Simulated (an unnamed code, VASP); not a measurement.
# ZnInGaO4 (amorphous InGaZnO4 at 5.90 g/cm^3): VASP beside the unnamed code, part 2 of 3

Aim: how closely do two programs agree when they are given the same cell, functional and k mesh? Of the first pair: The cell is taken from a series of runs on this material, whose earlier steps may have relaxed, scaled, displaced or heated it; both programs get it as it stands.

VASP 6.6.1 and the unnamed code.

So far. Step 2 (VASP: single point, PBE, pair 1): The run ends at a pressure of 1.49 GPa, with forces up to 0.093 eV/Å.

## 4. Side by side

Known differences besides the potentials themselves: the cutoff is 420 eV in the unnamed code and 600 eV in VASP (PREC = Accurate, projectors in real space). Total energies have different zeros and are not compared.

Both answers:

```tsv
quantity	unnamed code	VASP	difference
pressure (GPa)	1.06	1.49	-0.43
gap on the k mesh (eV)	0.730	0.708	+0.023
```

Forces on 7 of the 84 atoms, those with the largest forces and the largest differences (eV/Å; atoms numbered as in POSCAR):

```tsv
atom	unnamed code x, y, z	VASP x, y, z
O38	0.002, 0.003, 0.012	0.007, -0.027, 0.066
O40	0.010, 0.006, -0.015	0.003, 0.023, -0.064
O52	-0.004, 0.011, -0.009	-0.005, 0.017, -0.071
O68	-0.004, -0.006, -0.002	-0.036, 0.016, 0.055
O69	-0.001, 0.002, 0.001	0.046, 0.070, -0.042
O70	-0.003, -0.005, -0.001	0.083, -0.022, 0.025
O76	0.004, 0.003, 0.001	0.033, -0.018, -0.080
```

The forces differ by 24 meV/Å r.m.s., where the r.m.s. force is 0.006 eV/Å in the unnamed code and 0.025 eV/Å in VASP: the atoms lie near their places of rest in the unnamed code, so a percentage would say little (all taken over all components). A gap on the mesh is an upper bound, since the band edges may lie between its points.

## 5. The unnamed code: relaxation, PBE

The two programs are compared at the cell with which this relaxation starts, whose forces are those of its first step.

The structure compared here is the start of the unnamed-code relaxation; VASP solves that cell, so the two are compared at the walk's first step.

input.yaml reads:

```yaml
crystal:
  lattice:
    - [10.19681, 0.0, 0.0]
    - [0.0, 10.19681, 0.0]
    - [0.0, 0.0, 10.19681]
  atoms:
    - { symbol: In, position: [0.21118, 0.89897, 0.20631] }
    - { symbol: In, position: [0.6635, 0.40299, 0.36357] }
    - { symbol: In, position: [0.36973, 0.67279, 0.99417] }
    - { symbol: In, position: [0.14143, 0.56509, 0.26836] }
    - { symbol: In, position: [0.73602, 0.90532, 0.96081] }
    - { symbol: In, position: [0.89959, 0.33615, 0.84211] }
    - { symbol: In, position: [0.35554, 0.31283, 0.49317] }
    - { symbol: In, position: [0.42949, 0.12346, 0.94957] }
    - { symbol: In, position: [0.75484, 0.62187, 0.68588] }
    - { symbol: In, position: [0.72164, 0.17037, 0.168] }
    - { symbol: In, position: [0.41233, 0.7001, 0.44737] }
    - { symbol: In, position: [0.53581, 0.86931, 0.69934] }
    - { symbol: Ga, position: [0.09499, 0.5528, 0.84528] }
    - { symbol: Ga, position: [0.60987, 0.40114, 0.93545] }
    - { symbol: Ga, position: [0.75709, 0.85695, 0.48715] }
    - { symbol: Ga, position: [0.25352, 0.85072, 0.79771] }
    - { symbol: Ga, position: [0.41736, 0.41964, 0.18104] }
    - { symbol: Ga, position: [0.91541, 0.33787, 0.48265] }
    - { symbol: Ga, position: [0.89444, 0.83663, 0.19397] }
    - { symbol: Ga, position: [0.51189, 0.93067, 0.18683] }
    - { symbol: Ga, position: [0.55513, 0.09079, 0.44909] }
    - { symbol: Ga, position: [0.06295, 0.83384, 0.52705] }
    - { symbol: Ga, position: [0.62274, 0.64071, 0.18617] }
    - { symbol: Ga, position: [0.27596, 0.01949, 0.54204] }
    - { symbol: Zn, position: [0.63225, 0.2949, 0.68371] }
    - { symbol: Zn, position: [0.86883, 0.05203, 0.67425] }
    - { symbol: Zn, position: [0.27951, 0.17966, 0.22878] }
    - { symbol: Zn, position: [0.86456, 0.61326, 0.3902] }
    - { symbol: Zn, position: [0.1441, 0.53929, 0.56489] }
    - { symbol: Zn, position: [0.0105, 0.08676, 0.01495] }
    - { symbol: Zn, position: [0.41454, 0.52931, 0.74037] }
    - { symbol: Zn, position: [0.1907, 0.35979, 0.98866] }
    - { symbol: Zn, position: [0.00682, 0.82091, 0.89791] }
    - { symbol: Zn, position: [0.87174, 0.55438, 0.04484] }
    - { symbol: Zn, position: [0.1311, 0.2407, 0.69738] }
    - { symbol: Zn, position: [0.01576, 0.09413, 0.37331] }
    - { symbol: O, position: [0.76642, 0.32633, 0.00408] }
    - { symbol: O, position: [0.77704, 0.54295, 0.2123] }
    - { symbol: O, position: [0.10292, 0.09379, 0.18863] }
    - { symbol: O, position: [0.56521, 0.27226, 0.5064] }
    - { symbol: O, position: [0.81921, 0.24023, 0.67963] }
    - { symbol: O, position: [0.82142, 0.25579, 0.34102] }
    - { symbol: O, position: [0.91113, 0.97077, 0.50061] }
    - { symbol: O, position: [0.61015, 0.05114, 0.0308] }
    - { symbol: O, position: [0.20426, 0.82905, 0.98517] }
    - { symbol: O, position: [0.05405, 0.76097, 0.23392] }
    - { symbol: O, position: [0.15193, 0.93623, 0.66458] }
    - { symbol: O, position: [0.04794, 0.2219, 0.51729] }
    - { symbol: O, position: [0.07377, 0.22777, 0.89184] }
    - { symbol: O, position: [0.91405, 0.99165, 0.859] }
    - { symbol: O, position: [0.39293, 0.8091, 0.26846] }
    - { symbol: O, position: [0.35255, 0.51054, 0.56083] }
    - { symbol: O, position: [0.30374, 0.56881, 0.15417] }
    - { symbol: O, position: [0.58177, 0.78701, 0.08304] }
    - { symbol: O, position: [0.40053, 0.7232, 0.79324] }
    - { symbol: O, position: [0.3415, 0.28239, 0.06313] }
    - { symbol: O, position: [0.90091, 0.72673, 0.55218] }
    - { symbol: O, position: [0.62714, 0.02004, 0.29929] }
    - { symbol: O, position: [0.62139, 0.72755, 0.54681] }
    - { symbol: O, position: [0.70651, 0.8039, 0.78893] }
    - { symbol: O, position: [0.6075, 0.48919, 0.7645] }
    - { symbol: O, position: [0.87328, 0.75575, 0.02756] }
    - { symbol: O, position: [0.28091, 0.36691, 0.30913] }
    - { symbol: O, position: [0.52363, 0.55944, 0.32099] }
    - { symbol: O, position: [0.05557, 0.49514, 0.02668] }
    - { symbol: O, position: [0.76913, 0.78214, 0.31467] }
    - { symbol: O, position: [0.39246, 0.98045, 0.81115] }
    - { symbol: O, position: [0.7837, 0.47025, 0.52175] }
    - { symbol: O, position: [0.1846, 0.69225, 0.46082] }
    - { symbol: O, position: [0.29887, 0.18172, 0.64119] }
    - { symbol: O, position: [0.40022, 0.8844, 0.54735] }
    - { symbol: O, position: [0.87536, 0.54292, 0.84314] }
    - { symbol: O, position: [0.07124, 0.43028, 0.70281] }
    - { symbol: O, position: [0.56078, 0.30277, 0.21558] }
    - { symbol: O, position: [0.65942, 0.00344, 0.57672] }
    - { symbol: O, position: [0.10392, 0.71606, 0.77024] }
    - { symbol: O, position: [0.53228, 0.52477, 0.04661] }
    - { symbol: O, position: [0.27716, 0.50415, 0.87708] }
    - { symbol: O, position: [0.15604, 0.95588, 0.40936] }
    - { symbol: O, position: [0.8597, 0.00698, 0.12789] }
    - { symbol: O, position: [0.52575, 0.26751, 0.84274] }
    - { symbol: O, position: [0.0148, 0.48289, 0.4027] }
    - { symbol: O, position: [0.36427, 0.02401, 0.12593] }
    - { symbol: O, position: [0.37615, 0.11459, 0.40193] }
kpoints:
  mp_grid: { grid: [1, 1, 1] }
hamiltonian:
  xc: pbe
scf:
  occupations: { method: fermi_dirac, width: 0.025 }
output:
  forces: true
relax:
  f_tol: 0.04
  max_steps: 250
```

Command:

```console
> dft run input.yaml --threads 4 --pin off --max-ram 8192MiB --backend cpu --events-out ev --progress --plain --runs-dir out
```

Numbers of over 12 decimals in the logs are rounded to 6 here.

The program printed:

```text
[...]
Crystal: 84 atoms, lattice volume = 1060.213 Å³
Basis set: ecut = 420 eV, 20719 PW (Γ), exchange–correlation on 144×144×144 points (8 copies of the dense FFT grid, shifted against one another)
Bands: 456, of which v1, the nominal top of the filled ones, is band 372 counted from 1 (371 counted from 0)
Symmetry: 1 space group operations
[...]
k-points: 1
[...]
SCF iter   1: F=—  HF=-179636.976372 eV  |F-HF|=—  |Δ(HF+E_count)|=         —  Δρ=2.63e-3  dr2=1.14e-1  ethr=1.77e-3  ⟨swp⟩=6.0  Hψ=1673  notcnv=0
[...]
- { symbol: O, position: [0.777034, 0.540897, 0.215212] }
    - { symbol: O, position: [0.103637, 0.091976, 0.184181] }
    - { symbol: O, position: [0.560925, 0.259849, 0.507518] }
    - { symbol: O, position: [0.811436, 0.230793, 0.690094] }
    - { symbol: O, position: [0.829602, 0.256033, 0.328275] }
    - { symbol: O, position: [0.916591, 0.966282, 0.507621] }
    - { symbol: O, position: [0.614880, 0.050239, 0.033468] }
[...]
- { symbol: O, position: [0.526533, 0.265177, 0.845587] }
    - { symbol: O, position: [0.024105, 0.496124, 0.392726] }
    - { symbol: O, position: [0.365328, 0.020650, 0.125922] }
    - { symbol: O, position: [0.365506, 0.127119, 0.391648] }
```

The job ended after 4 min (4 threads of Arm Neoverse V2, shared host; peak memory 1.7 GiB).

## 6. VASP: single point, PBE, start cell, pair 2

The same cell, functional, mesh and smearing now go to VASP, with its own data sets.

INCAR reads:

```
SYSTEM = ZnInGaO4
PREC = Accurate
ENCUT = 520
EDIFF = 1E-06
NELM = 120
ISMEAR = -1
SIGMA = 0.025
LREAL = Auto
ALGO = Normal
GGA = PE
NBANDS = 432
LORBIT = 11
LWAVE = .FALSE.
LCHARG = .FALSE.
ISIF = 2
LASPH = .TRUE.
GGA_COMPAT = .FALSE.
EFERMI = MIDGAP
NCORE = 2
```

POSCAR reads:

```
ZnInGaO4
1.0
   10.1968100000      0.0000000000      0.0000000000
    0.0000000000     10.1968100000      0.0000000000
    0.0000000000      0.0000000000     10.1968100000
In Ga Zn O
12 12 12 48
Direct
    0.2111836937      0.8989674222      0.2063096204
    0.6635016245      0.4029887779      0.3635744905
    0.3697332793      0.6727888428      0.9941736680
    0.1414265834      0.5650884934      0.2683584376
    0.7360243056      0.9053223508      0.9608102926
    0.8995852624      0.3361541502      0.8421065019
    0.3555425667      0.3128331311      0.4931738455
    0.4294872612      0.1234601802      0.9495714836
    0.7548439169      0.6218709577      0.6858811726
    0.7216374533      0.1703670069      0.1680035227
    0.4123348381      0.7001013062      0.4473654015
    0.5358146322      0.8693110885      0.6993363611
    0.0949904921      0.5528003366      0.8452839663
    0.6098672036      0.4011352570      0.9354494200
    0.7570897173      0.8569542828      0.4871523545
    0.2535204638      0.8507170380      0.7977102643
    0.4173560162      0.4196410446      0.1810370106
    0.9154137421      0.3378703732      0.4826509467
    0.8944365934      0.8366342023      0.1939724286
    0.5118855799      0.9306734165      0.1868329409
    0.5551343999      0.0907931010      0.4490914315
    0.0629510602      0.8338392105      0.5270471844
    0.6227437797      0.6407101829      0.1861660657
    0.2759588538      0.0194864865      0.5420420700
    0.6322467517      0.2948961489      0.6837138281
    0.8688305460      0.0520260748      0.6742500841
    0.2795089837      0.1796640322      0.2287774314
    0.8645645060      0.6132604216      0.3902004647
    0.1441038913      0.5392863062      0.5648923536
    0.0105032849      0.0867624286      0.0149458507
    0.4145414105      0.5293125987      0.7403688016
    0.1906968944      0.3597889928      0.9886621404
    0.0068158571      0.8209135994      0.8979082674
    0.8717432217      0.5543792617      0.0448375521
    0.1310998244      0.2407027296      0.6973847703
    0.0157598308      0.0941274771      0.3733128302
    0.7664161635      0.3263275475      0.0040797073
    0.7770371322      0.5429541200      0.2123016904
    0.1029243459      0.0937940395      0.1886276198
    0.5652061772      0.2722616191      0.5064034732
    0.8192071834      0.2402319941      0.6796341209
    0.8214235629      0.2557858781      0.3410184165
    0.9111280881      0.9707741931      0.5006075429
    0.6101516062      0.0511434458      0.0308037514
    0.2042599597      0.8290534000      0.9851708525
    0.0540463145      0.7609732848      0.2339162934
    0.1519298683      0.9362339791      0.6645803933
    0.0479365606      0.2219027323      0.5172892307
    0.0737681687      0.2277673115      0.8918377414
    0.9140505707      0.9916532720      0.8590039434
    0.3929268075      0.8090961781      0.2684565075
    0.3525514352      0.5105420225      0.5608322603
    0.3037420527      0.5688053421      0.1541658617
    0.5817701811      0.7870108397      0.0830357730
    0.4005272237      0.7231967645      0.7932382775
    0.3414989590      0.2823922384      0.0631275860
    0.9009092059      0.7267272804      0.5521824963
    0.6271373106      0.0200356778      0.2992896798
    0.6213904152      0.7275510674      0.5468082665
    0.7065052698      0.8038984741      0.7889330094
    0.6075037193      0.4891922082      0.7645038007
    0.8732829189      0.7557461598      0.0275576381
    0.2809113831      0.3669088666      0.3091260894
    0.5236343523      0.5594396679      0.3209925457
    0.0555663977      0.4951352433      0.0266848161
    0.7691326993      0.7821367663      0.3146670380
    0.3924560720      0.9804536909      0.8111458387
    0.7836960775      0.4702451061      0.5217514105
    0.1845969475      0.6922459083      0.4608205900
    0.2988679793      0.1817234998      0.6411907253
    0.4002232071      0.8844040440      0.5473476509
    0.8753620005      0.5429246990      0.8431362357
    0.0712379656      0.4302816273      0.7028080351
    0.5607832253      0.3027711608      0.2155772246
    0.6594219172      0.0034422530      0.5767195819
    0.1039246588      0.7160572767      0.7702408891
    0.5322841163      0.5247719630      0.0466126171
    0.2771553064      0.5041478659      0.8770782235
    0.1560389965      0.9558773773      0.4093633205
    0.8597002396      0.0069825759      0.1278929391
    0.5257526619      0.2675052296      0.8427439562
    0.0147987459      0.4828863144      0.4027043752
    0.3642707866      0.0240075082      0.1259315413
    0.3761470499      0.1145946624      0.4019296231
```

KPOINTS reads:

```
Automatic mesh
0
Gamma
1 1 1
0 0 0
```

Potentials, in the order of the species: In_d, Ga_d, Zn and O (PBE family, release 64).

Command:

```console
> mpirun -np 8 vasp_gam
```

The program printed:

```text
[... set-up lines as in an earlier step ...]
 entering main loop
       N       E                     dE             d eps       ncg     rms          rms(c)
DAV:   1     0.185871530100E+05    0.18587E+05   -0.30118E+05   864   0.310E+03
DAV:   2     0.480054743312E+04   -0.13787E+05   -0.13128E+05   864   0.945E+02
DAV:   3     0.361788452193E+03   -0.44388E+04   -0.41950E+04  1016   0.394E+02
DAV:   4    -0.433116004649E+03   -0.79490E+03   -0.76693E+03  1016   0.173E+02
[...]
DAV:  20    -0.437664283670E+03    0.61860E-05   -0.69336E-05  1456   0.546E-02    0.152E-02
DAV:  21    -0.437664285292E+03   -0.16223E-05   -0.20016E-05  1032   0.189E-02    0.135E-02
DAV:  22    -0.437664285215E+03    0.76994E-07   -0.40579E-06   792   0.125E-02
   1 F= -.43766429E+03 E0= -.43766428E+03  d E =-.861559E-06
```

Parts of OUTCAR (step 6):

```text
  FREE ENERGIE OF THE ION-ELECTRON SYSTEM (eV)
  ---------------------------------------------------
  free  energy   TOTEN  =      -437.6642852153 eV

  energy  without entropy=     -437.6642843537  energy(sigma->0) =     -437.66428478

[... 1 part as in an earlier step ...]

[... 1 further part left out ...]
[key lines of the parts left out:]
E-fermi :   3.6216
```

The run ends at a pressure of 1.09 GPa, with forces up to 0.30 eV/Å.

## 7. Side by side

What differs besides the data sets and the points named for the pairs above, as far as they apply: the cutoff is 420 eV in the unnamed code and 520 eV in VASP (PREC = Accurate, projectors in real space). Total energies have different zeros and are not compared.

Forces on 8 of the 84 atoms, those with the largest forces and the largest differences (eV/Å; atoms numbered as in POSCAR):

```tsv
atom	unnamed code x, y, z	VASP x, y, z
O42	-0.074, -0.095, -0.212	-0.067, -0.129, -0.246
O49	-0.174, 0.093, 0.062	-0.164, 0.087, 0.050
O69	0.014, -0.242, 0.071	0.049, -0.193, 0.021
O70	-0.192, 0.044, -0.049	-0.109, 0.024, -0.029
O71	0.120, -0.134, -0.093	0.118, -0.126, -0.099
O74	0.136, -0.009, 0.166	0.130, -0.035, 0.142
O76	-0.171, 0.033, 0.081	-0.150, 0.009, 0.008
O82	0.107, 0.263, -0.126	0.121, 0.239, -0.129
```

The forces differ by 23 meV/Å r.m.s., which is 32.2 % of the r.m.s. force of 0.071 eV/Å (both taken over all components).

## 8. The unnamed code: relaxation, PBE

This run makes the geometry at which the two programs are then compared.

The structure compared here is the end of the unnamed-code relaxation.

This is the run of step 5 again, met here at its other cell.

(Part 2 of 3 ends here.)

[Lines on the potential files, build, host, timing and source positions are cut from VASP's logs without a mark.]

[Logs are printed without paths, hosts, clocks, repeated set-up lines and the standing remarks that a program may print on its own settings, such as how far it seeks lower states.]

[Hosts, paths, dates, database ids (printed as entryN), source tags and the programs' standing remarks are cut or masked in the printed files.]

[VASP runs that did not converge can be left out without a line of their own.]
